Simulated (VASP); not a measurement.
# TaAlO3 (R32) in VASP: a series of runs

One crystal, TaAlO3, is run at these levels: PBE; tasks: relaxation of cell and atoms.

All numbers are computed with VASP 6.6.1; they aren't measurements. Logs are shortened: lines on timing, memory, paths and dates and some standing lists are left out, and cuts for length are marked.

### 1 The crystal as given

The structure is trigonal, space group R32 (No. 155). Conventional cell: a = 5.260 Å, b = 5.260 Å, c = 12.906 Å, α = 90.00°, β = 90.00°, γ = 120.00°. Ta (site symmetry 3) is surrounded by 6 O at 2.11 to 2.24 Å. Around Al (site symmetry 3) lie 6 O at 1.89 to 1.99 Å. O (site symmetry 2) has 2 Al at 1.99 Å and 2 Ta at 2.11 Å as nearest neighbours. Around O (site symmetry 2) lie 2 Al at 1.89 Å.

The cell was built by a generator and needn't be a form met in nature.

### 2 Relaxation of cell and atoms, PBE

INCAR

```
SYSTEM = TaAlO3
ALGO = Normal ; EDIFF = 1E-6
EDIFFG = -0.01 ; ENCUT = 520
GGA = PE ; IBRION = 2
ISIF = 3 ; ISMEAR = 0
KPAR = 4 ; LASPH = .True.
LCHARG = .False. ; LREAL = .False.
LWAVE = .False. ; NELM = 120
NSW = 90 ; PREC = Accurate
SIGMA = 0.1
```

KPOINTS

```
k-points
0
Gamma
  8 8 8
  0 0 0
```

POSCAR

```
TaAlO3
1.0
    2.6301529400      1.5185195100      4.3020000100
   -2.6301529400      1.5185195100      4.3020000100
    0.0000000000     -3.0370390100      4.3020000100
Ta Al O
2 2 6
Direct
    0.9010190500      0.9010190500      0.9010190500
    0.0989809500      0.0989809500      0.0989809500
    0.3957501800      0.3957501800      0.3957501800
    0.6042498200      0.6042498200      0.6042498200
    0.5000000000      0.2221727900      0.7778272100
    0.2221727900      0.7778272100      0.5000000000
    0.7778272100      0.5000000000      0.2221727900
    0.6502945900      0.0000000000      0.3497054100
    0.0000000000      0.3497054100      0.6502945900
    0.3497054100      0.6502945900      0.0000000000
```

Potentials or basis: VASP PAW PBE potentials, release 64 (Ta_pv, Al, O).

Run with:

```
$ cat potpaw_PBE.64/Ta_pv/POTCAR potpaw_PBE.64/Al/POTCAR potpaw_PBE.64/O/POTCAR > POTCAR
$ mpirun -np 4 vasp_std > vasp.out
```

OUTCAR:

```text
SYSTEM = TaAlO3
   EDIFF = 1E-6
   EDIFFG = -0.01
   ENCUT = 520
   GGA = PE
   IBRION = 2
   ISIF = 3
   ISMEAR = 0
   LASPH = .True.
   LREAL = .False.
   NELM = 120
   NSW = 90
   PREC = Accurate

 ion  position               nearest neighbor table
   1  0.901  0.901  0.901-   6 2.11   7 2.11   5 2.11   8 2.24   9 2.24  10 2.24   2 2.55   4 3.07
                             4 3.07   4 3.07   2 3.50   2 3.50   2 3.50
   2  0.099  0.099  0.099-   6 2.11   5 2.11   7 2.11   9 2.24   8 2.24  10 2.24   1 2.55   3 3.07
                             3 3.07   3 3.07   1 3.50   1 3.50   1 3.50
   3  0.396  0.396  0.396-  10 1.89   9 1.89   8 1.89   5 1.99   7 1.99   6 1.99   4 2.69   2 3.07
                             2 3.07   2 3.07
   4  0.604  0.604  0.604-  10 1.89   8 1.89   9 1.89   7 1.99   5 1.99   6 1.99   3 2.69   1 3.07
                             1 3.07   1 3.07
   5  0.500  0.222  0.778-   3 1.99   4 1.99   2 2.11   1 2.11
   6  0.222  0.778  0.500-   3 1.99   4 1.99   1 2.11   2 2.11
   7  0.778  0.500  0.222-   4 1.99   3 1.99   1 2.11   2 2.11
   8  0.650  0.000  0.350-   4 1.89   3 1.89   1 2.24   2 2.24
   9  0.000  0.350  0.650-   3 1.89   4 1.89   2 2.24   1 2.24
  10  0.350  0.650  0.000-   3 1.89   4 1.89   1 2.24   2 2.24

  LATTYP: Found a trigonal (rhomboedric) cell.
 ALAT       =     5.2660051345
 COS(alpha) =     0.5010816874

  Lattice vectors:

 A1 = (   2.6301529400,   1.5185195100,   4.3020000100)
 A2 = (  -2.6301529400,   1.5185195100,   4.3020000100)
 A3 = (   0.0000000000,  -3.0370390100,   4.3020000100)

Analysis of symmetry for initial positions (statically):
=====================================================================
 Subroutine PRICEL returns:
 Original cell was already a primitive cell.

 Routine SETGRP: Setting up the symmetry group for a
 trigonal (rhombohedral) supercell.

 Subroutine GETGRP returns: Found  6 space group operations
 (whereof  6 operations were pure point group operations)
 out of a pool of 12 trial point group operations.

The static configuration has the point symmetry D_3 .

Analysis of symmetry for dynamics (positions and initial velocities):
=====================================================================
 Subroutine PRICEL returns:
 Original cell was already a primitive cell.

 Routine SETGRP: Setting up the symmetry group for a
 trigonal (rhombohedral) supercell.

 Subroutine GETGRP returns: Found  6 space group operations
 (whereof  6 operations were pure point group operations)
 out of a pool of 12 trial point group operations.

The dynamic configuration has the point symmetry D_3 .

 Subroutine INISYM returns: Found  6 space group operations
 (whereof  6 operations are pure point group operations),
 and found     1 'primitive' translations

----------------------------------------------------------------------------------------

                                     Primitive cell

  volume of cell :     103.0915

  direct lattice vectors                    reciprocal lattice vectors
     2.630152940  1.518519510  4.302000010     0.190103014  0.109756026  0.077483341
    -2.630152940  1.518519510  4.302000010    -0.190103014  0.109756026  0.077483341
     0.000000000 -3.037039010  4.302000010     0.000000000 -0.219512052  0.077483341

  length of vectors
     5.266005134  5.266005134  5.266005130     0.232785758  0.232785758  0.232785758

  position of ions in fractional coordinates (direct lattice)
     0.901019050  0.901019050  0.901019050
     0.098980950  0.098980950  0.098980950
     0.395750180  0.395750180  0.395750180
     0.604249820  0.604249820  0.604249820
     0.500000000  0.222172790  0.777827210
     0.222172790  0.777827210  0.500000000
     0.777827210  0.500000000  0.222172790
     0.650294590  0.000000000  0.349705410
     0.000000000  0.349705410  0.650294590
     0.349705410  0.650294590  0.000000000

  ion indices of the primitive-cell ions
   primitive index   ion index
                 1           1
                 2           2
                 3           3
                 4           4
                 5           5
                 6           6
                 7           7
                 8           8
                 9           9
                10          10

----------------------------------------------------------------------------------------

 KPOINTS: k-points

Automatic generation of k-mesh.
 Grid dimensions read from file:
 generate k-points for:    8    8    8

 Generating k-lattice:

  Cartesian coordinates                     Fractional coordinates (reciprocal lattice)
     0.023762877  0.013719503  0.009685418     0.125000000  0.000000000  0.000000000
    -0.023762877  0.013719503  0.009685418     0.000000000  0.125000000  0.000000000
     0.000000000 -0.027439007  0.009685418     0.000000000  0.000000000  0.125000000

  Length of vectors
     0.029098220  0.029098220  0.029098220

  Shift w.r.t. Gamma in fractional coordinates (k-lattice)
     0.000000000  0.000000000  0.000000000

 Subroutine IBZKPT returns following result:
 ===========================================

 Found     65 irreducible k-points:

 Following reciprocal coordinates:
            Coordinates               Weight
  0.000000  0.000000  0.000000      1.000000
  0.125000  0.000000 -0.000000      6.000000
  0.250000  0.000000 -0.000000      6.000000
  0.375000 -0.000000 -0.000000      6.000000
  0.500000  0.000000 -0.000000      3.000000
  0.125000  0.125000 -0.000000      6.000000
[... 16 lines left out ...]
  0.250000  0.125000  0.125000      6.000000
  0.375000  0.125000  0.125000      6.000000
 [... further k-points ...]
   k-points           NKPTS =     65   k-points in BZ     NKDIM =     65   number of bands    NBANDS=     38
   number of dos      NEDOS =    301   number of ions     NIONS =     10
   total plane-waves  NPLWV =  64000
   dimension x,y,z NGX =    40 NGY =   40 NGZ =   40
   dimension x,y,z NGXF=    80 NGYF=   80 NGZF=   80
   ions per type =               2   2   6
   NGX,Y,Z   is equivalent  to a cutoff of  12.63, 12.63, 12.63 a.u.
   NGXF,Y,Z  is equivalent  to a cutoff of  25.26, 25.26, 25.26 a.u.
 SYSTEM =  TaAlO3
   PREC   = accura    normal or accurate (medium, high low for compatibility)
   ISTART =      0    job   : 0-new  1-cont  2-samecut
   ICHARG =      2    charge: 1-file 2-atom 10-const
   ISPIN  =      1    spin polarized calculation?
   LNONCOLLINEAR =      F non collinear calculations
   LSORBIT =      F    spin-orbit coupling
   LASPH  =      T    aspherical Exc in radial PAW
   ENCUT  =  520.0 eV  38.22 Ry    6.18 a.u.   9.79  9.79  9.79*2*pi/ulx,y,z
   NELM   =    120;   NELMIN=  2; NELMDL= -5     # of ELM steps
   EDIFF  = 0.1E-05   stopping-criterion for ELM
   LREAL  =      F    real-space projection
   EDIFFG = -.1E-01   stopping-criterion for IOM
   NSW    =     90    number of steps for IOM
   IBRION =      2    ionic relax: 0-MD 1-quasi-New 2-CG
   NFREE  =      1    steps in history (QN), initial steepest desc. (CG)
   ISIF   =      3    stress and relaxation
   ISYM   =      2    0-nonsym 1-usesym 2-fastsym
   POTIM  = 0.5000    time-step for ionic-motion
   TEBEG  =    0.0;   TEEND  =   0.0 temperature during run
   PSTRESS=    0.0 pullay stress
   NELECT =      64.0000    total number of electrons
   NUPDOWN=      -1.0000    fix difference up-down
   EMIN   =  10.00;   EMAX   =-10.00  energy-range for DOS
   EFERMI =   0.00;   METHOD = LEGACY
   ISMEAR =     0;   SIGMA  =   0.10  broadening in eV -4-tet -1-fermi 0-gaus
   EFERMI_NEDOS =   21; number of points for ismear=-14 and -15
   IALGO  =     38    algorithm
   IMIX   =      4    mixing-type and parameters
     AMIX     =   0.40;   BMIX     =  1.00
     AMIX_MAG =   1.60;   BMIX_MAG =  1.00
  volume/ion in A,a.u.               =      10.31        69.57
  Fermi-wavevector in a.u.,A,eV,Ry     =   1.396563  2.639121 26.536636  1.950388
  Thomas-Fermi vector in A             =   2.519905
   LORBIT       =      0    0 simple, 1 ext, 2 COOP (PROOUT), +10 PAW based schemes
   GGA     = PE    functional components
   LHFCALC =     F    Hartree Fock is set to
   AEXX    =    0.0000 exact exchange contribution
   IVDW    =     0    specifies the selected vdW correction
   LEPSILON=     F    determine dielectric tensor
   LRPA    =     F    only Hartree local field effects (RPA)
 conjugate gradient relaxation of ions
 non-spin polarized calculation
 Gauss-broadening in eV      SIGMA  =   0.10
  energy-cutoff  :      520.00
  volume of cell :      103.09
 maximum number of plane-waves:      2797
   NGX = 19   NGY = 19   NGZ = 19

--------------------------------------- Ionic step        1  -------------------------------------------

 number of electron      64.0000005 magnetization

 Free energy of the ion-electron system (eV)
  ---------------------------------------------------
  ext. energy  EPLUGINS =         0.00000000
  ---------------------------------------------------
  free energy    TOTEN  =       -84.80390289 eV

  energy without entropy =      -84.78963052  energy(sigma->0) =      -84.79676670

------------------------ aborting loop because EDIFF is reached ----------------------------------------

  FORCE on cell =-STRESS in cart. coord.  units (eV):
  Direction    XX          YY          ZZ          XY          YZ          ZX
  --------------------------------------------------------------------------------------
  -------------------------------------------------------------------------------------
  Total       -0.5541354     -0.5541354     -0.4609911      0.0000000     -0.0000000     -0.0000000
  in kB       -8.6119893     -8.6119893     -7.1644038      0.0000000     -0.0000000     -0.0000000
  external PRESSURE =      -8.1294608 kB  Pullay stress =       0.0000000 kB
[... 337 lines left out ...]
  energy  without entropy=      -84.7917688053  energy(sigma->0) =      -84.79864694

--------------------------------------- Ionic step        9  -------------------------------------------

 number of electron      64.0000002 magnetization

 Free energy of the ion-electron system (eV)
  ---------------------------------------------------
  ext. energy  EPLUGINS =         0.00000000
  ---------------------------------------------------
  free energy    TOTEN  =       -84.80553699 eV

  energy without entropy =      -84.79174104  energy(sigma->0) =      -84.79863901

 E-fermi :   8.3322     XC(G=0): -11.8148

 val. band max:        8.3225196896   @ k =  -0.3750   0.3750   0.3750
 cond. band min:       8.3367342345   @ k =  -0.1250   0.1250   0.0000
 fundamental gap:      0.0142145449
 Fermi energy:         8.3321741851

 k-point     1 :       0.0000    0.0000    0.0000
  band No.  band energies     occupation
      1     -28.0036      2.00000
      2     -27.8244      2.00000
      3     -27.8244      2.00000
      4     -27.7318      2.00000
      5     -27.7318      2.00000
      6     -26.9146      2.00000
[... 973 lines left out ...]
     37      11.1677      0.00000
     38      11.9563      0.00000

 [... further k-points ...]
[... 5 lines left out ...]
  --------------------------------------------------------------------------------------
  -------------------------------------------------------------------------------------
  Total        0.0067931      0.0067931     -0.0021689      0.0000000     -0.0000000      0.0000000
  in kB        0.1059955      0.1059955     -0.0338412      0.0000000     -0.0000000      0.0000000
  external PRESSURE =       0.0593832 kB  Pullay stress =       0.0000000 kB
[... 25 lines left out ...]
  FREE ENERGIE OF THE ION-ELECTRON SYSTEM (eV)
  ---------------------------------------------------
  free  energy   TOTEN  =       -84.8055369917 eV

  energy  without entropy=      -84.7917410364  energy(sigma->0) =      -84.79863901

 reached required accuracy - stopping structural energy minimisation
```

It took 3.1 min on 4 MPI ranks of AMD EPYC 9R45 (Zen 5), shared host; peak memory 0.37 GiB.

What came out:

- Free energy: -84.8055 eV
- Relaxed volume: 10.27 Å³/atom
- Relaxed cell: a = 5.256 Å, b = 5.256 Å, c = 5.256 Å, α = 60.00°, β = 60.00°, γ = 60.00°
- Space group after relaxing (to 0.05 Å): R32 (No. 155)
- Energy gained by relaxing: 0.2 meV/atom
- Ionic steps: 9
- Pressure after relaxing: 0.0 GPa
- Band gap on the k mesh: none (metal or under the smearing width)

The path:
| step | energy change (eV) | largest force (eV/Å) | pressure (GPa) | volume (Å³) |
| --- | --- | --- | --- | --- |
| 1 | 0.0000 | 0.0903 | -0.81 | 103.09 |
| 2 | -0.0002 | 0.0419 | 0.93 | 102.31 |
| 3 | -0.0013 | 0.0425 | 0.09 | 102.69 |
| 4 | -0.0015 | 0.0167 | 0.00 | 102.70 |
| 5 | -0.0015 | 0.0330 | -0.05 | 102.71 |
| 6 | -0.0016 | 0.0167 | 0.02 | 102.67 |
| 7 | -0.0016 | 0.0115 | -0.01 | 102.68 |
| 8 | -0.0016 | 0.0115 | 0.00 | 102.68 |
| 9 | -0.0016 | 0.0012 | 0.01 | 102.68 |

Final structure:
```cif
data_structure
_symmetry_space_group_name_H-M 'P 1'
_symmetry_Int_Tables_number 1
_cell_length_a 5.2561
_cell_length_b 5.2561
_cell_length_c 5.2561
_cell_angle_alpha 60.002
_cell_angle_beta 60.002
_cell_angle_gamma 60.002
_cell_volume 102.68
loop_
_atom_site_label
_atom_site_type_symbol
_atom_site_fract_x
_atom_site_fract_y
_atom_site_fract_z
_atom_site_occupancy
Ta1 Ta 0.90060 0.90060 0.90060 1
Ta2 Ta 0.09940 0.09940 0.09940 1
Al1 Al 0.39555 0.39555 0.39555 1
Al2 Al 0.60445 0.60445 0.60445 1
O1 O 0.50000 0.22245 0.77755 1
O2 O 0.22245 0.77755 0.50000 1
O3 O 0.77755 0.50000 0.22245 1
O4 O 0.65079 0.00000 0.34921 1
O5 O 0.00000 0.34921 0.65079 1
O6 O 0.34921 0.65079 0.00000 1
```

(Part 1 of 2 ends here.)
